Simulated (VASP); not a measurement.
A 63-atom supercell of CdTe (zinc blende) holds Cu on the Cd site with a neighbouring Te vacancy in charge state +0. It is relaxed twice, with the total moment held at 1 and at 3 μB. All values below come from PBE GGA, VASP's PBE PAW potentials (set 64) (plane waves; VASP). Run with PREC = Normal, LREAL = Auto, ISYM = 0, EDIFF = 1E-5, 400 eV cut-off, 1×1×1 Γ-centred mesh, Gaussian smearing of 0.050 eV, potentials Cd Te Cu.

The supercell is sampled at Γ alone, which is coarse: total energies, pressure and levels can be off, energies of defects by several tenths of an eV.

Q: Which spin state lies lower, and by how much?

A: The state with 1 μB lies lower, by 1.50 eV.

The cell is a supercell with a defect, built from CdTe (zinc blende).
